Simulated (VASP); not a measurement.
Method: PBE GGA, VASP's PBE PAW potentials (set 64) (plane waves; VASP).

The input files of a VASP run:

**INCAR**
```
ALGO = Normal
DIPOL = 0.5 0.5 0.5
EDIFF = 1E-5
EDIFFG = -0.03
ENCUT = 400
GGA = PE
IBRION = 2
IDIPOL = 3
ISIF = 2
ISMEAR = 1
LASPH = T
LCHARG = F
LDIPOL = T
LMAXMIX = 6
LREAL = F
LWAVE = T
NELM = 100
NELMIN = 4
NSW = 50
PREC = Normal
SIGMA = 0.1
SYSTEM = Au16S
```

POSCAR:
```
Au16S
1
    5.8764807546     0.0000000000     0.0000000000
    2.9382408865     5.0891818367     0.0000000000
    0.0000000000     0.0000000000    21.4555708732
Au S
16 1
Direct
  0.0000000000   0.0000000000   0.3322770000
  0.5000000000   0.0000000000   0.3322770000
  0.0000000000   0.5000000000   0.3322770000
  0.5000000000   0.5000000000   0.3322770000
  0.1666670000   0.1666670000   0.4440920000
  0.6666670000   0.1666670000   0.4440920000
  0.1666670000   0.6666670000   0.4440920000
  0.6666670000   0.6666670000   0.4440920000
 -0.1666670000   0.3333330000   0.5559080000
  0.3333330000   0.3333330000   0.5559080000
 -0.1666670000   0.8333330000   0.5559080000
  0.3333330000   0.8333330000   0.5559080000
  0.0000000000   0.0000000000   0.6677230000
  0.5000000000   0.0000000000   0.6677230000
  0.0000000000   0.5000000000   0.6677230000
  0.5000000000   0.5000000000   0.6677230000
  0.3333330000   0.3333330000   0.7363620000
```

### KPOINTS
```
Automatic mesh
0
Gamma
5 5 1
0 0 0
```

POTCAR, in this order: Au S (PBE.64 set). Program: vasp_std.

What VASP printed:

### OUTCAR
```
 ion  position               nearest neighbor table
   1  0.000  0.000  0.332-   6 2.94   7 2.94   5 2.94   4 2.94   4 2.94   2 2.94   2 2.94   3 2.94
                             3 2.94
   2  0.500  0.000  0.332-   5 2.94   8 2.94   6 2.94   3 2.94   3 2.94   1 2.94   1 2.94   4 2.94
                             4 2.94
   3  0.000  0.500  0.332-   8 2.94   5 2.94   7 2.94   2 2.94   2 2.94   4 2.94   4 2.94   1 2.94
                             1 2.94
   4  0.500  0.500  0.332-   7 2.94   6 2.94   8 2.94   1 2.94   1 2.94   3 2.94   3 2.94   2 2.94
                             2 2.94
   5  0.167  0.167  0.444-   2 2.94   3 2.94   1 2.94   8 2.94   8 2.94   6 2.94   6 2.94   7 2.94
                             7 2.94  10 2.94   9 2.94  12 2.94
   6  0.667  0.167  0.444-   1 2.94   4 2.94   2 2.94   7 2.94   7 2.94   5 2.94   5 2.94   8 2.94
                             8 2.94   9 2.94  10 2.94  11 2.94
   7  0.167  0.667  0.444-   4 2.94   1 2.94   3 2.94   6 2.94   6 2.94   8 2.94   8 2.94   5 2.94
                             5 2.94  12 2.94  11 2.94  10 2.94
   8  0.667  0.667  0.444-   3 2.94   2 2.94   4 2.94   5 2.94   5 2.94   7 2.94   7 2.94   6 2.94
                             6 2.94  11 2.94  12 2.94   9 2.94
   9  0.833  0.333  0.556-  16 2.94  13 2.94  15 2.94  12 2.94  12 2.94  10 2.94  10 2.94  11 2.94
                            11 2.94   6 2.94   5 2.94   8 2.94
  10  0.333  0.333  0.556-  15 2.94  14 2.94  16 2.94  11 2.94  11 2.94   9 2.94   9 2.94  12 2.94
                            12 2.94   5 2.94   6 2.94   7 2.94
  11  0.833  0.833  0.556-  14 2.94  15 2.94  13 2.94  10 2.94  10 2.94  12 2.94  12 2.94   9 2.94
                             9 2.94   8 2.94   7 2.94   6 2.94
  12  0.333  0.833  0.556-  13 2.94  16 2.94  14 2.94   9 2.94   9 2.94  11 2.94  11 2.94  10 2.94
                            10 2.94   7 2.94   8 2.94   5 2.94
...
```

### OSZICAR
```
...
DAV:   6    -0.531462318690E+02   -0.18973E-04   -0.50869E-04  1184   0.710E-02    0.279E-02
DAV:   7    -0.531462210156E+02    0.10853E-04   -0.44545E-05   933   0.301E-02    0.191E-02
DAV:   8    -0.531462156253E+02    0.53903E-05   -0.26054E-05   823   0.137E-02
   5 F= -.53146216E+02 E0= -.53144512E+02  d E =-.178716E-01
       N       E                     dE             d eps       ncg     rms          rms(c)
DAV:   1    -0.531421187037E+02    0.41023E-02   -0.13665E+01  1090   0.943E+00    0.632E-01
DAV:   2    -0.531579759814E+02   -0.15857E-01   -0.16605E-01  1154   0.140E+00    0.335E-01
DAV:   3    -0.531573472726E+02    0.62871E-03   -0.69653E-03  1239   0.273E-01    0.246E-01
DAV:   4    -0.531600986686E+02   -0.27514E-02   -0.29620E-02  1456   0.780E-01    0.314E-01
DAV:   5    -0.531569456346E+02    0.31530E-02   -0.26462E-02  1512   0.723E-01    0.100E-01
DAV:   6    -0.531569874374E+02   -0.41803E-04   -0.11767E-03  1189   0.109E-01    0.409E-02
DAV:   7    -0.531569623268E+02    0.25111E-04   -0.10581E-04  1200   0.463E-02    0.277E-02
DAV:   8    -0.531569512117E+02    0.11115E-04   -0.47224E-05  1111   0.181E-02    0.121E-02
DAV:   9    -0.531569510978E+02    0.11393E-06   -0.60902E-06   687   0.111E-02
   6 F= -.53156951E+02 E0= -.53155508E+02  d E =-.286070E-01
       N       E                     dE             d eps       ncg     rms          rms(c)
DAV:   1    -0.531609455296E+02   -0.39943E-02   -0.40054E+00  1090   0.506E+00    0.277E-01
DAV:   2    -0.531654568789E+02   -0.45113E-02   -0.46509E-02  1162   0.753E-01    0.178E-01
DAV:   3    -0.531656036898E+02   -0.14681E-03   -0.61116E-03  1176   0.351E-01    0.161E-01
DAV:   4    -0.531653304083E+02    0.27328E-03   -0.66553E-03  1179   0.368E-01    0.127E-01
DAV:   5    -0.531651166319E+02    0.21378E-03   -0.25795E-03  1150   0.223E-01    0.523E-02
DAV:   6    -0.531651068035E+02    0.98284E-05   -0.37572E-04  1207   0.782E-02    0.252E-02
DAV:   7    -0.531651057617E+02    0.10418E-05   -0.22764E-05   824   0.176E-02
   7 F= -.53165106E+02 E0= -.53163581E+02  d E =-.815466E-02
       N       E                     dE             d eps       ncg     rms          rms(c)
DAV:   1    -0.531383709498E+02    0.26736E-01   -0.36108E+01  1090   0.152E+01    0.785E-01
DAV:   2    -0.531792546134E+02   -0.40884E-01   -0.42158E-01  1154   0.226E+00    0.519E-01
DAV:   3    -0.531798767292E+02   -0.62212E-03   -0.43800E-02  1194   0.944E-01    0.441E-01
DAV:   4    -0.531785095346E+02    0.13672E-02   -0.53129E-02  1200   0.105E+00    0.387E-01
DAV:   5    -0.531763323413E+02    0.21772E-02   -0.25526E-02  1179   0.712E-01    0.159E-01
DAV:   6    -0.531762213697E+02    0.11097E-03   -0.39240E-03  1202   0.247E-01    0.773E-02
DAV:   7    -0.531762141112E+02    0.72585E-05   -0.23685E-04  1227   0.522E-02    0.486E-02
DAV:   8    -0.531761846098E+02    0.29501E-04   -0.18019E-04  1182   0.470E-02    0.183E-02
DAV:   9    -0.531761868511E+02   -0.22412E-05   -0.14276E-05   788   0.147E-02
   8 F= -.53176187E+02 E0= -.53174374E+02  d E =-.192358E-01
       N       E                     dE             d eps       ncg     rms          rms(c)
DAV:   1    -0.531747044507E+02    0.14802E-02   -0.29762E+00  1090   0.433E+00    0.368E-01
DAV:   2    -0.531793342900E+02   -0.46298E-02   -0.48706E-02  1173   0.826E-01    0.331E-01
DAV:   3    -0.531804960782E+02   -0.11618E-02   -0.49142E-02  1192   0.999E-01    0.295E-01
DAV:   4    -0.531781946304E+02    0.23014E-02   -0.27393E-02  1195   0.765E-01    0.130E-01
DAV:   5    -0.531779434030E+02    0.25123E-03   -0.26510E-03  1182   0.239E-01    0.593E-02
DAV:   6    -0.531779512568E+02   -0.78539E-05   -0.35097E-04  1205   0.678E-02    0.265E-02
DAV:   7    -0.531779414720E+02    0.97849E-05   -0.51580E-05   811   0.293E-02
   9 F= -.53177941E+02 E0= -.53176082E+02  d E =-.175462E-02
       N       E                     dE             d eps       ncg     rms          rms(c)
DAV:   1    -0.531779447941E+02    0.64627E-05   -0.38368E-03  1120   0.156E-01    0.124E-02
DAV:   2    -0.531779544718E+02   -0.96777E-05   -0.98940E-05  1130   0.421E-02    0.183E-02
DAV:   3    -0.531779503771E+02    0.40947E-05   -0.94575E-05   714   0.447E-02    0.827E-03
DAV:   4    -0.531779488648E+02    0.15123E-05   -0.16039E-05   666   0.184E-02
  10 F= -.53177949E+02 E0= -.53176087E+02  d E =-.176201E-02
       N       E                     dE             d eps       ncg     rms          rms(c)
DAV:   1    -0.531766110324E+02    0.13393E-02   -0.27647E+00  1090   0.419E+00    0.183E-01
DAV:   2    -0.531798370192E+02   -0.32260E-02   -0.33130E-02  1194   0.676E-01    0.194E-01
DAV:   3    -0.531797299565E+02    0.10706E-03   -0.11400E-02  1168   0.488E-01    0.127E-01
DAV:   4    -0.531793854162E+02    0.34454E-03   -0.59580E-03  1163   0.354E-01    0.109E-01
DAV:   5    -0.531792384109E+02    0.14701E-03   -0.10675E-03  1187   0.115E-01    0.393E-02
DAV:   6    -0.531792361663E+02    0.22446E-05   -0.29762E-04  1184   0.881E-02    0.226E-02
DAV:   7    -0.531792275410E+02    0.86253E-05   -0.82054E-05   814   0.421E-02
  11 F= -.53179228E+02 E0= -.53177334E+02  d E =-.127868E-02
       N       E                     dE             d eps       ncg     rms          rms(c)
DAV:   1    -0.531789315367E+02    0.30463E-03   -0.37675E-01  1090   0.155E+00    0.715E-02
DAV:   2    -0.531793443346E+02   -0.41280E-03   -0.42373E-03  1199   0.233E-01    0.523E-02
DAV:   3    -0.531793861757E+02   -0.41841E-04   -0.11877E-03  1166   0.156E-01    0.519E-02
DAV:   4    -0.531793266341E+02    0.59542E-04   -0.11859E-03  1144   0.159E-01    0.426E-02
DAV:   5    -0.531793035994E+02    0.23035E-04   -0.14892E-04  1171   0.447E-02    0.149E-02
DAV:   6    -0.531793015587E+02    0.20408E-05   -0.38762E-05   710   0.319E-02
  12 F= -.53179302E+02 E0= -.53177394E+02  d E =-.135269E-02
       N       E                     dE             d eps       ncg     rms          rms(c)
DAV:   1    -0.531791725560E+02    0.13104E-03   -0.60585E-01  1090   0.198E+00    0.996E-02
DAV:   2    -0.531797865487E+02   -0.61399E-03   -0.63170E-03  1178   0.290E-01    0.757E-02
DAV:   3    -0.531798801960E+02   -0.93647E-04   -0.23532E-03  1187   0.220E-01    0.750E-02
DAV:   4    -0.531797556048E+02    0.12459E-03   -0.23465E-03  1216   0.223E-01    0.577E-02
DAV:   5    -0.531797162372E+02    0.39368E-04   -0.33324E-04  1190   0.714E-02    0.177E-02
DAV:   6    -0.531797141530E+02    0.20842E-05   -0.41652E-05   792   0.346E-02
  13 F= -.53179714E+02 E0= -.53177752E+02  d E =-.412594E-03
       N       E                     dE             d eps       ncg     rms          rms(c)
DAV:   1    -0.531796744177E+02    0.41820E-04   -0.65680E-02  1100   0.651E-01    0.336E-02
DAV:   2    -0.531797421454E+02   -0.67728E-04   -0.71322E-04  1207   0.968E-02    0.261E-02
DAV:   3    -0.531797530350E+02   -0.10890E-04   -0.28930E-04   819   0.773E-02    0.250E-02
DAV:   4    -0.531797384500E+02    0.14585E-04   -0.27272E-04   704   0.763E-02    0.193E-02
DAV:   5    -0.531797337917E+02    0.46584E-05   -0.33951E-05   672   0.231E-02
  14 F= -.53179734E+02 E0= -.53177769E+02  d E =-.432233E-03
       N       E                     dE             d eps       ncg     rms          rms(c)
DAV:   1    -0.531793552179E+02    0.38323E-03   -0.41074E-01  1090   0.163E+00    0.184E-01
DAV:   2    -0.531801370528E+02   -0.78183E-03   -0.82555E-03  1181   0.349E-01    0.149E-01
DAV:   3    -0.531805382502E+02   -0.40120E-03   -0.13153E-02  1208   0.521E-01    0.154E-01
DAV:   4    -0.531798663873E+02    0.67186E-03   -0.72089E-03  1246   0.392E-01    0.524E-02
DAV:   5    -0.531798257076E+02    0.40680E-04   -0.35310E-04  1219   0.893E-02    0.232E-02
DAV:   6    -0.531798255263E+02    0.18129E-06   -0.47188E-05  1018   0.226E-02
  15 F= -.53179826E+02 E0= -.53177837E+02  d E =-.917346E-04
```

OUTCAR:
```
------------------------ aborting loop because EDIFF is reached ----------------------------------------
  FORCE on cell =-STRESS in cart. coord.  units (eV):
  Direction    XX          YY          ZZ          XY          YZ          ZX
  --------------------------------------------------------------------------------------
  Total       -4.9221627     -4.9221631     -0.1704402     -0.0000005     -0.0000000      0.0000000
  in kB      -12.2902633    -12.2902643     -0.4255762     -0.0000012     -0.0000000      0.0000000
  external PRESSURE =      -8.3353679 kB  Pullay stress =       0.0000000 kB
  volume of cell :      641.66
      direct lattice vectors                 reciprocal lattice vectors
     5.876480755  0.000000000  0.000000000     0.170169876 -0.098247636  0.000000000
     2.938240887  5.089181837  0.000000000     0.000000000  0.196495239  0.000000000
     0.000000000  0.000000000 21.455570873     0.000000000  0.000000000  0.046607942
 POSITION                                       TOTAL-FORCE (eV/Angst)
 -----------------------------------------------------------------------------------
      5.87648      0.00000      7.07525        -0.000000      0.000000     -0.002712
      5.87648      5.08260      7.09783         0.000000      0.004186     -0.009174
      7.33990      2.54788      7.09783         0.003625     -0.002093     -0.009174
      4.41306      2.54788      7.09783        -0.003625     -0.002093     -0.009174
      1.46797      0.84753      9.53085         0.000670      0.000387      0.008969
      4.40852      0.84753      9.53085        -0.000670      0.000387      0.008969
      2.93824      3.39412      9.53085        -0.000000     -0.000773      0.008969
      5.87648      3.39279      9.50901        -0.000000      0.000000      0.003464
      5.87648      1.71297     11.91321        -0.000000     -0.012594     -0.005783
      2.93824      1.69639     11.89006        -0.000000      0.000000     -0.011296
      7.33124      4.23269     11.91321         0.010907      0.006297     -0.005783
      4.42172      4.23269     11.91321        -0.010907      0.006297     -0.005783
      8.81472      5.08918     14.22090        -0.000000      0.000000      0.010655
      5.87648      5.02107     14.37390         0.000000      0.022112      0.011226
      7.28662      2.57865     14.37390         0.019150     -0.011056      0.011226
      4.46635      2.57865     14.37390        -0.019150     -0.011056      0.011226
      2.93824      1.69639     16.00104        -0.000000      0.000000     -0.015824
 -----------------------------------------------------------------------------------
    total drift:                                0.001688      0.000976      0.003248
  FREE ENERGIE OF THE ION-ELECTRON SYSTEM (eV)
  ---------------------------------------------------
  free  energy   TOTEN  =       -53.1798255263 eV

  energy  without entropy=      -53.1738597438  energy(sigma->0) =      -53.17783693

 reached required accuracy - stopping structural energy minimisation
```
(Selected blocks of OUTCAR.)

**CONTCAR**
```
Au16S
   1.00000000000000
     5.8764807546000002    0.0000000000000000    0.0000000000000000
     2.9382408865000000    5.0891818366999999    0.0000000000000000
     0.0000000000000000    0.0000000000000000   21.4555708731999992
  Au              S
    16     1
Direct
     1.0000000000000000    0.0000000000000000    0.3297626762073809
     0.5006462334231778    0.9987075331536445    0.3308151363082569
     0.9987075331536445    0.5006462334231778    0.3308151363082569
     0.5006462334231778    0.5006462334231778    0.3308151363082569
     0.1665361088963801    0.1665361088963801    0.4442134965839648
     0.6669287822072303    0.1665361088963801    0.4442134965839648
     0.1665361088963801    0.6669287822072303    0.4442134965839648
     0.6666669999999968    0.6666669999999968    0.4431952666054289
     0.8317040784866755    0.3365908430266590    0.5552504266450220
     0.3333330000000032    0.3333330000000032    0.5541709968467211
     0.8317040784866755    0.8317040784866755    0.5552504266450220
     0.3365908430266590    0.8317040784866755    0.5552504266450220
     1.0000000000000000    1.0000000000000000    0.6628068517243666
     0.5066916550334903    0.9866166899330194    0.6699377706955947
     0.9866166899330194    0.5066916550334903    0.6699377706955947
     0.5066916550334903    0.5066916550334903    0.6699377706955947
     0.3333330000000032    0.3333330000000032    0.7457757179175867
```

**OUTCAR**
```
 val. band max:        1.2164107145   @ k =  -0.4000   0.2000   0.0000

 cond. band min:       1.3047174655   @ k =   0.4000   0.0000   0.0000


 Fermi energy:         1.2429942283

 k-point     1 :       0.0000    0.0000    0.0000
  band No.  band energies     occupation
      1     -11.9447      2.00000
      2      -7.5690      2.00000
      3      -6.4299      2.00000
      4      -5.6061      2.00000
      5      -5.4674      2.00000
      6      -5.3291      2.00000
      7      -5.3291      2.00000
      8      -5.2543      2.00000
      9      -5.1247      2.00000
     10      -5.0743      2.00000
     11      -5.0743      2.00000
     12      -4.8972      2.00000
     13      -4.8810      2.00000
     14      -4.8810      2.00000
     15      -4.7834      2.00000
     16      -4.7733      2.00000
     17      -4.7733      2.00000
     18      -4.5399      2.00000
     19      -4.5399      2.00000
     20      -4.5383      2.00000
     21      -4.0077      2.00000
     22      -4.0077      2.00000
     23      -3.9944      2.00000
     24      -3.6971      2.00000
     25      -3.6970      2.00000
     26      -3.4922      2.00000
     27      -3.2355      2.00000
     28      -3.2290      2.00000
     29      -3.2290      2.00000
     30      -3.1850      2.00000
     31      -3.1755      2.00000
     32      -3.1755      2.00000
     33      -3.0904      2.00000
     34      -3.0425      2.00000
     35      -3.0425      2.00000
     36      -2.9836      2.00000
     37      -2.9836      2.00000
     38      -2.8870      2.00000
     39      -2.8493      2.00000
     40      -2.8493      2.00000
     41      -2.6652      2.00000
     42      -2.6652      2.00000
     43      -2.6406      2.00000
     44      -2.6406      2.00000
     45      -2.3082      2.00000
     46      -2.3071      2.00000
     47      -2.3071      2.00000
     48      -2.2061      2.00000
     49      -2.1909      2.00000
     50      -2.0711      2.00000
     51      -2.0711      2.00000
...
```

Unless said otherwise, spin-orbit coupling is left out, though it shifts the bands of the heavy elements here.

The cell is a thin slab with vacuum, built from Au (fcc): (111) face, S adsorbed. It is a metal: the small gap between the printed band edges comes only from the coarse 5×5×1 k-mesh.
